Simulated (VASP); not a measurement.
Write the native input for VASP 6.6.1 that does the following.

```yaml
Task: single point
Functional: PBE
Potentials_or_basis: VASP PAW PBE potentials, release 64 (H, Ba_sv, Ga_d)
Cutoff: 520 eV
k_mesh: 3 × 3 × 1
Occupations: fermi-dirac, width 0.05 eV
Spin: no spin polarisation
Dipole_correction: no
Further_INCAR_settings: ALGO = Normal; EDIFF = 1e-06; NBANDS = 49
```

The structure of BaGa2H2 lies in POSCAR:

```
BaGa2H2
1.0
   -4.6154720000      0.0000000000      0.0000000000
    0.0973690000      4.8766660000      0.0000000000
    0.0000000000      0.0000000000    -16.4658300000
H Ba Ga
4 2 4
Direct
    0.5954262582      0.9208703241      0.9994147881
    0.0789952484      0.8744092788      0.7193283910
    0.0845900484      0.1169674118      0.8881569286
    0.5852157548      0.1020543543      0.6482550834
    0.5953056344      0.9471339641      0.8154567975
    0.0858082199      0.9254119515      0.5802746050
    0.5730498547      0.5519781342      0.9592879922
    0.0643492304      0.5119809312      0.7178003174
    0.0793099158      0.4659459967      0.8805396995
    0.5844721398      0.4142159828      0.6500512273
```

The cell was built by a generator and needn't be a form met in nature.

One way to write it, as run:

INCAR

```
SYSTEM = BaGa2H2
PREC = Accurate ; ENCUT = 520
EDIFF = 1E-6 ; ISMEAR = -1
SIGMA = 0.05 ; LREAL = .FALSE.
LASPH = .TRUE. ; NELM = 100
ALGO = Normal ; ISIF = 2
LWAVE = .FALSE. ; LCHARG = .FALSE.
GGA = PE ; NBANDS = 49
```

KPOINTS

```
Automatic mesh
0
G
  3 3 1
  0 0 0
```

Potentials or basis: VASP PAW PBE potentials, release 64 (H, Ba_sv, Ga_d).

Run with:

```sh
$ cat potpaw_PBE.64/H/POTCAR potpaw_PBE.64/Ba_sv/POTCAR potpaw_PBE.64/Ga_d/POTCAR > POTCAR
$ mpirun -np 1 vasp_std > vasp.out
```

It gave:

```
Largest force          : 2.235 eV/Å
Band gap on the k mesh : 0.18 eV, direct
```

Caveat: the k mesh is coarse (spacing up to 0.45 Å⁻¹), so the values aren't converged; spin-orbit coupling is left out, which moves the levels of the heavy elements.

Wall time 2.5 min on 1 thread of Intel(R) Xeon(R) 6975P-C (Granite Rapids), with other jobs on the host, peak memory 0.42 GiB.
